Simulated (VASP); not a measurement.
# Y2PbF2 (P4/mmm) in VASP: further runs

One crystal, Y2PbF2, is run at these levels: PBE; tasks: single point, relaxation of cell and atoms.

Program: VASP 6.6.1. These are calculated values, not measurements. Logs are shortened: lines on timing, memory, paths and dates and some standing lists are left out, and cuts for length are marked.

### 1 The cell of the first run

It takes space group P4/mmm (No. 123, tetragonal). Conventional cell: a = 4.654 Å, b = 4.654 Å, c = 4.670 Å, α = 90.00°, β = 90.00°, γ = 90.00°. Y (site symmetry mmm) has 4 F at 2.57 Å as nearest neighbours. Pb (site symmetry 4/mmm) is surrounded by 8 Y at 3.30 Å and 8 F at 3.52 Å. F (site symmetry 4mm) has 2 F at 2.18 to 2.49 Å as nearest neighbours.

The cell was built by a generator and needn't be a form met in nature.

### 2 Single point, PBE (species swapped into the BaP2Pd2 type (P4/mmm, No. 123))

The input, INCAR:

```
ALGO = Normal
EDIFF = 1E-6
ENCUT = 520
GGA = PE
ISIF = 2
ISMEAR = 0
LASPH = True
LCHARG = False
LREAL = False
LWAVE = False
NBANDS = 33
NELM = 100
PREC = Accurate
SIGMA = 0.1
```

The input, KPOINTS:

```
k-points
0
Gamma
  4 4 4
```

The input, POSCAR:

```
Y2PbF2
1.0
    4.6537089250      0.0000000000      0.0000000000
    0.0000000000      4.6537089250      0.0000000000
    0.0000000000      0.0000000000      4.6704974119
Y Pb F
2 1 2
Direct
    0.5000000000      0.0000000000      0.5000000000
    0.0000000000      0.5000000000      0.5000000000
    0.0000000000      0.0000000000      0.0000000000
    0.5000000000      0.5000000000      0.7333152077
    0.5000000000      0.5000000000      0.2666847923
```

Potentials or basis: VASP PAW PBE potentials, release 64 (Y_sv, Pb_d, F).

Run with:

```sh
$ cat potpaw_PBE.64/Y_sv/POTCAR potpaw_PBE.64/Pb_d/POTCAR potpaw_PBE.64/F/POTCAR > POTCAR
$ mpirun -np 1 vasp_std > vasp.out
```

OUTCAR:

```text
EDIFF = 1E-6
   ENCUT = 520
   GGA = PE
   ISIF = 2
   ISMEAR = 0
   LASPH = True
   LREAL = False
   NELM = 100
   PREC = Accurate

 ion  position               nearest neighbor table
   1  0.500  0.000  0.500-   4 2.57   5 2.57   4 2.57   5 2.57   2 3.29   2 3.29   2 3.29   2 3.29
                             3 3.30   3 3.30   3 3.30   3 3.30
   2  0.000  0.500  0.500-   4 2.57   5 2.57   4 2.57   5 2.57   1 3.29   1 3.29   1 3.29   1 3.29
                             3 3.30   3 3.30   3 3.30   3 3.30
   3  0.000  0.000  0.000-   1 3.30   2 3.30   1 3.30   2 3.30   2 3.30   2 3.30   1 3.30   1 3.30

   4  0.500  0.500  0.733-   1 2.57   2 2.57   1 2.57   2 2.57
   5  0.500  0.500  0.267-   1 2.57   2 2.57   1 2.57   2 2.57

  LATTYP: Found a simple tetragonal cell.
 ALAT       =     4.6537089250
 C/A-ratio  =     1.0036075498

  Lattice vectors:

 A1 = (   4.6537089250,   0.0000000000,   0.0000000000)
 A2 = (   0.0000000000,   4.6537089250,   0.0000000000)
 A3 = (   0.0000000000,   0.0000000000,   4.6704974119)

Analysis of symmetry for initial positions (statically):
=====================================================================
 Subroutine PRICEL returns:
 Original cell was already a primitive cell.

 Routine SETGRP: Setting up the symmetry group for a
 simple tetragonal supercell.

 Subroutine GETGRP returns: Found 16 space group operations
 (whereof 16 operations were pure point group operations)
 out of a pool of 16 trial point group operations.

The static configuration has the point symmetry D_4h.

Analysis of symmetry for dynamics (positions and initial velocities):
=====================================================================
 Subroutine PRICEL returns:
 Original cell was already a primitive cell.

 Routine SETGRP: Setting up the symmetry group for a
 simple tetragonal supercell.

 Subroutine GETGRP returns: Found 16 space group operations
 (whereof 16 operations were pure point group operations)
 out of a pool of 16 trial point group operations.

The dynamic configuration has the point symmetry D_4h.

 Subroutine INISYM returns: Found 16 space group operations
 (whereof 16 operations are pure point group operations),
 and found     1 'primitive' translations

----------------------------------------------------------------------------------------

                                     Primitive cell

  volume of cell :     101.1490

  direct lattice vectors                    reciprocal lattice vectors
     4.653708925  0.000000000  0.000000000     0.214882369  0.000000000  0.000000000
     0.000000000  4.653708925  0.000000000     0.000000000  0.214882369  0.000000000
     0.000000000  0.000000000  4.670497412     0.000000000  0.000000000  0.214109957

  length of vectors
     4.653708925  4.653708925  4.670497412     0.214882369  0.214882369  0.214109957

  position of ions in fractional coordinates (direct lattice)
     0.500000000  0.000000000  0.500000000
     0.000000000  0.500000000  0.500000000
     0.000000000  0.000000000  0.000000000
     0.500000000  0.500000000  0.733315208
     0.500000000  0.500000000  0.266684792

  ion indices of the primitive-cell ions
   primitive index   ion index
                 1           1
                 2           2
                 3           3
                 4           4
                 5           5

----------------------------------------------------------------------------------------

 KPOINTS: k-points

Automatic generation of k-mesh.
 Grid dimensions read from file:
 generate k-points for:    4    4    4

 Generating k-lattice:

  Cartesian coordinates                     Fractional coordinates (reciprocal lattice)
     0.053720592  0.000000000  0.000000000     0.250000000  0.000000000  0.000000000
     0.000000000  0.053720592  0.000000000     0.000000000  0.250000000  0.000000000
     0.000000000  0.000000000  0.053527489     0.000000000  0.000000000  0.250000000

  Length of vectors
     0.053720592  0.053720592  0.053527489

  Shift w.r.t. Gamma in fractional coordinates (k-lattice)
     0.000000000  0.000000000  0.000000000

 Subroutine IBZKPT returns following result:
 ===========================================

 Found     18 irreducible k-points:

 Following reciprocal coordinates:
            Coordinates               Weight
  0.000000  0.000000  0.000000      1.000000
  0.250000  0.000000  0.000000      4.000000
  0.500000  0.000000  0.000000      2.000000
  0.250000  0.250000  0.000000      4.000000
  0.500000  0.250000  0.000000      4.000000
  0.500000  0.500000  0.000000      1.000000
[... 10 lines left out ...]
  0.500000  0.250000  0.500000      4.000000
  0.500000  0.500000  0.500000      1.000000
   k-points           NKPTS =     18   k-points in BZ     NKDIM =     18   number of bands    NBANDS=     33
   number of dos      NEDOS =    301   number of ions     NIONS =      5
   total plane-waves  NPLWV =  46656
   dimension x,y,z NGX =    36 NGY =   36 NGZ =   36
   dimension x,y,z NGXF=    72 NGYF=   72 NGZF=   72
   ions per type =               2   1   2
   NGX,Y,Z   is equivalent  to a cutoff of  12.86, 12.86, 12.81 a.u.
   NGXF,Y,Z  is equivalent  to a cutoff of  25.72, 25.72, 25.63 a.u.
 SYSTEM =  unknown system
   PREC   = accura    normal or accurate (medium, high low for compatibility)
   ISTART =      0    job   : 0-new  1-cont  2-samecut
   ICHARG =      2    charge: 1-file 2-atom 10-const
   ISPIN  =      1    spin polarized calculation?
   LNONCOLLINEAR =      F non collinear calculations
   LSORBIT =      F    spin-orbit coupling
   LASPH  =      T    aspherical Exc in radial PAW
   ENCUT  =  520.0 eV  38.22 Ry    6.18 a.u.   8.65  8.65  8.68*2*pi/ulx,y,z
   NELM   =    100;   NELMIN=  2; NELMDL= -5     # of ELM steps
   EDIFF  = 0.1E-05   stopping-criterion for ELM
   LREAL  =      F    real-space projection
   EDIFFG = 0.1E-04   stopping-criterion for IOM
   NSW    =      0    number of steps for IOM
   IBRION =     -1    ionic relax: 0-MD 1-quasi-New 2-CG
   NFREE  =      0    steps in history (QN), initial steepest desc. (CG)
   ISIF   =      2    stress and relaxation
   ISYM   =      2    0-nonsym 1-usesym 2-fastsym
   POTIM  = 0.5000    time-step for ionic-motion
   TEBEG  =    0.0;   TEEND  =   0.0 temperature during run
   PSTRESS=    0.0 pullay stress
   NELECT =      50.0000    total number of electrons
   NUPDOWN=      -1.0000    fix difference up-down
   EMIN   =  10.00;   EMAX   =-10.00  energy-range for DOS
   EFERMI =   0.00;   METHOD = LEGACY
   ISMEAR =     0;   SIGMA  =   0.10  broadening in eV -4-tet -1-fermi 0-gaus
   EFERMI_NEDOS =   21; number of points for ismear=-14 and -15
   IALGO  =     38    algorithm
   IMIX   =      4    mixing-type and parameters
     AMIX     =   0.40;   BMIX     =  1.00
     AMIX_MAG =   1.60;   BMIX_MAG =  1.00
  volume/ion in A,a.u.               =      20.23       136.52
  Fermi-wavevector in a.u.,A,eV,Ry     =   1.294427  2.446113 22.797131  1.675542
  Thomas-Fermi vector in A             =   2.426011
   LORBIT       =      0    0 simple, 1 ext, 2 COOP (PROOUT), +10 PAW based schemes
   GGA     = PE    functional components
   LHFCALC =     F    Hartree Fock is set to
   AEXX    =    0.0000 exact exchange contribution
   IVDW    =     0    specifies the selected vdW correction
   LEPSILON=     F    determine dielectric tensor
   LRPA    =     F    only Hartree local field effects (RPA)
 non-spin polarized calculation
 Gauss-broadening in eV      SIGMA  =   0.10
  energy-cutoff  :      520.00
  volume of cell :      101.15
 maximum number of plane-waves:      2800
 NGX is ok and might be reduce to    36
   NGX = 17   NGY = 17   NGZ = 17

 number of electron      50.0000001 magnetization

 Free energy of the ion-electron system (eV)
  ---------------------------------------------------
  ext. energy  EPLUGINS =         0.00000000
  ---------------------------------------------------
  free energy    TOTEN  =       -29.01725918 eV

  energy without entropy =      -29.00862192  energy(sigma->0) =      -29.01294055

 E-fermi :   4.6177     XC(G=0): -10.1879

 val. band max:        4.5255647344   @ k =   0.2500   0.2500   0.0000
 cond. band min:       4.6465418572   @ k =   0.2500   0.2500   0.5000
 fundamental gap:      0.1209771228
 Fermi energy:         4.6176855879

 k-point     1 :       0.0000    0.0000    0.0000
  band No.  band energies     occupation
      1     -38.6260      2.00000
      2     -38.5027      2.00000
      3     -19.6357      2.00000
      4     -19.1572      2.00000
      5     -18.8780      2.00000
      6     -18.8780      2.00000
[... 25 lines left out ...]
     32       8.3601      0.00000
     33       9.2764      0.00000

 k-point     2 :       0.2500    0.0000    0.0000
  band No.  band energies     occupation
      1     -38.6076      2.00000
      2     -38.5203      2.00000
      3     -19.9204      2.00000
      4     -19.0773      2.00000
      5     -18.8010      2.00000
      6     -18.6515      2.00000
[... 25 lines left out ...]
     32       8.5530      0.00000
     33       9.0108      0.00000

 k-point     3 :       0.5000    0.0000    0.0000
  band No.  band energies     occupation
      1     -38.5641      2.00000
      2     -38.5629      2.00000
      3     -20.1094      2.00000
      4     -18.9736      2.00000
      5     -18.6509      2.00000
      6     -18.5774      2.00000
[... 25 lines left out ...]
     32       8.1297      0.00000
     33       8.3667      0.00000

 k-point     4 :       0.2500    0.2500    0.0000
  band No.  band energies     occupation
      1     -38.5942      2.00000
      2     -38.5325      2.00000
      3     -20.1526      2.00000
      4     -18.9880      2.00000
      5     -18.7607      2.00000
      6     -18.5729      2.00000
[... 457 lines left out ...]
     32       8.6037      0.00000
     33       9.0404      0.00000

 k-point    17 :       0.5000    0.2500    0.5000
  band No.  band energies     occupation
      1     -38.5627      2.00000
      2     -38.5620      2.00000
      3     -20.2081      2.00000
      4     -19.0339      2.00000
      5     -18.8098      2.00000
      6     -18.5119      2.00000
[... 25 lines left out ...]
     32       8.4177      0.00000
     33       8.5938      0.00000

 k-point    18 :       0.5000    0.5000    0.5000
  band No.  band energies     occupation
      1     -38.5617      2.00000
      2     -38.5617      2.00000
      3     -20.3852      2.00000
      4     -18.9120      2.00000
      5     -18.8761      2.00000
      6     -18.5075      2.00000
[... 25 lines left out ...]
     32       8.4011      0.00000
     33       8.5604      0.00000

------------------------ aborting loop because EDIFF is reached ----------------------------------------

  FORCE on cell =-STRESS in cart. coord.  units (eV):
  Direction    XX          YY          ZZ          XY          YZ          ZX
  --------------------------------------------------------------------------------------
  -------------------------------------------------------------------------------------
  Total       -0.0348328     -0.0348328     -0.0938964      0.0000000      0.0000000      0.0000000
  in kB       -0.5517440     -0.5517440     -1.4872979      0.0000000      0.0000000      0.0000000
  external PRESSURE =      -0.8635953 kB  Pullay stress =       0.0000000 kB

 VOLUME and BASIS-vectors are now :
 -----------------------------------------------------------------------------
  energy-cutoff  :      520.00
  volume of cell :      101.15
      direct lattice vectors                 reciprocal lattice vectors
     4.653708925  0.000000000  0.000000000     0.214882369  0.000000000  0.000000000
     0.000000000  4.653708925  0.000000000     0.000000000  0.214882369  0.000000000
     0.000000000  0.000000000  4.670497412     0.000000000  0.000000000  0.214109957

 POSITION                                       TOTAL-FORCE (eV/Angst)
 -----------------------------------------------------------------------------------
      2.32685      0.00000      2.33525        -0.000000     -0.000000      0.000000
      0.00000      2.32685      2.33525        -0.000000     -0.000000      0.000000
      0.00000      0.00000      0.00000        -0.000000     -0.000000      0.000000
      2.32685      2.32685      3.42495        -0.000000     -0.000000     -0.008365
      2.32685      2.32685      1.24555         0.000000      0.000000      0.008365
 -----------------------------------------------------------------------------------
    total drift:                                0.000000      0.000000      0.000000

  FREE ENERGIE OF THE ION-ELECTRON SYSTEM (eV)
  ---------------------------------------------------
  free  energy   TOTEN  =       -29.0172591843 eV

  energy  without entropy=      -29.0086219231  energy(sigma->0) =      -29.01294055
```

Run time: 50 s. Hardware: 1 thread of Intel Xeon Platinum 8488C (Sapphire Rapids), shared host; peak memory 0.25 GiB.

Results:

* Free energy: -29.0173 eV
* Pressure: -0.1 GPa
* Largest force: 0.008 eV/Å
* Band gap on the k mesh: none (metal or under the smearing width)

Forces in eV/Å, atoms in the order of the input:
```
Y    0.000  0.000  0.000
Y    0.000  0.000  0.000
Pb   0.000  0.000  0.000
F    0.000  0.000 -0.008
F    0.000  0.000  0.008
```

Stress tensor (GPa, compression positive):
```
-0.06  0.00  0.00
 0.00 -0.06  0.00
 0.00  0.00 -0.15
```

Spin-orbit coupling is left out, which matters for the levels of Pb.

### 3 Relaxation of cell and atoms, PBE (species swapped into the BaP2Pd2 type (P4/mmm, No. 123))

The input, INCAR:

```
  ALGO = Fast
  EDIFF = 1E-6
  EDIFFG = -0.04
  ENCUT = 600
  GGA = PE
  IBRION = 2
  ISIF = 3
  ISMEAR = 0
  LASPH = True
  LCHARG = False
  LREAL = False
  LWAVE = False
  NELM = 100
  NSW = 90
  PREC = Accurate
  SIGMA = 0.1
```

KPOINTS is that of step 2.

The input, POSCAR:

```
Y2PbF2
1.0
    4.2108051100      0.0000000000      0.0000000000
    0.0000000000      4.2108051100      0.0000000000
    0.0000000000      0.0000000000      5.6581138500
Y Pb F
2 1 2
Direct
    0.5000000000      0.0000000000      0.5000000000
    0.0000000000      0.5000000000      0.5000000000
    0.0000000000      0.0000000000      0.0000000000
    0.5000000000      0.5000000000      0.7053193400
    0.5000000000      0.5000000000      0.2946806600
```

Potentials or basis: VASP PAW PBE potentials, release 64 (Y_sv, Pb_d, F).

Run with:

```sh
$ cat potpaw_PBE.64/Y_sv/POTCAR potpaw_PBE.64/Pb_d/POTCAR potpaw_PBE.64/F/POTCAR > POTCAR
$ mpirun -np 1 vasp_std > vasp.out
```

It took 17 min on 1 thread of Intel Xeon Platinum 8488C (Sapphire Rapids), shared host; peak memory 0.35 GiB.

Results (log left out):

| Item | Value |
| --- | --- |
| Free energy | -29.0177 eV |
| Relaxed volume | 20.24 Å³/atom |
| Relaxed cell | a = 4.651 Å, b = 4.651 Å, c = 4.678 Å, α = 90.00°, β = 90.00°, γ = 90.00° |
| Space group after relaxing (to 0.05 Å) | P4/mmm (No. 123) |
| Energy gained by relaxing | 175.5 meV/atom |
| Ionic steps | 13 |
| Pressure after relaxing | -0.1 GPa |
| Largest force after relaxing | 0.034 eV/Å |
| Band gap on the k mesh | none (metal or under the smearing width) |

Forces in eV/Å, atoms in the order of the input:
```
Y    0.000  0.000  0.000
Y    0.000  0.000  0.000
Pb   0.000  0.000  0.000
F    0.000  0.000  0.034
F    0.000  0.000 -0.034
```

The path:
| step | energy change (eV) | largest force (eV/Å) | pressure (GPa) | volume (Å³) |
| --- | --- | --- | --- | --- |
| 1 | 0.0000 | 0.2796 | 4.77 | 100.32 |
| 2 | -0.4315 | 0.0339 | -1.25 | 109.01 |
| 3 | -0.4591 | 0.2377 | -2.80 | 112.17 |
| 4 | -0.5857 | 0.9909 | -1.31 | 108.04 |
| 5 | -0.6195 | 1.6200 | -0.04 | 105.29 |
| 6 | -0.7176 | 1.2958 | 0.25 | 103.49 |
| 7 | -0.8529 | 0.3715 | 2.34 | 97.99 |
| 8 | -0.8546 | 0.4834 | 2.05 | 98.52 |
| 9 | -0.8764 | 0.0476 | 0.25 | 100.69 |
| 10 | -0.8767 | 0.0021 | 0.08 | 100.93 |
| 11 | -0.8767 | 0.0065 | 0.02 | 100.98 |
| 12 | -0.8772 | 0.0103 | -0.03 | 101.08 |
| 13 | -0.8775 | 0.0337 | -0.11 | 101.21 |

Final structure:
```
Y Pb F
1.0
     4.65121    0.00000    0.00000
     0.00000    4.65121    0.00000
     0.00000    0.00000    4.67827
Y Pb F
2 1 2
Direct
  0.50000 0.00000 0.50000
  0.00000 0.50000 0.50000
  0.00000 0.00000 0.00000
  0.50000 0.50000 0.73265
  0.50000 0.50000 0.26735
```

Levels at points of the mesh, in eV from the Fermi level:
```tsv
k point	band 21	band 22	band 23	band 24	band 25	band 26	band 27	band 28	band 29	band 30
(0.00, 0.00, 0.00)	-5.49	-2.83	-0.79	-0.56	0.60	1.44	1.44	1.65	2.07	2.07
(0.50, 0.00, 0.00)	-5.10	-2.83	-1.87	-0.68	0.11	0.52	2.05	2.08	2.11	2.79
(0.50, 0.50, 0.00)	-5.03	-2.85	-1.85	-1.52	-1.52	0.41	0.41	2.05	3.83	4.06
(0.00, 0.00, 0.50)	-5.53	-4.10	-3.96	-0.54	-0.22	-0.22	2.01	3.18	3.49	4.47
(0.50, 0.00, 0.50)	-5.05	-4.27	-2.60	-0.55	-0.45	1.27	1.96	2.11	2.56	3.11
(0.50, 0.50, 0.50)	-5.38	-4.19	-1.27	0.18	0.18	0.31	0.31	1.50	2.80	2.80
```

Caveat: the k mesh is coarse (spacing up to 0.37 Å⁻¹), so the values aren't converged.
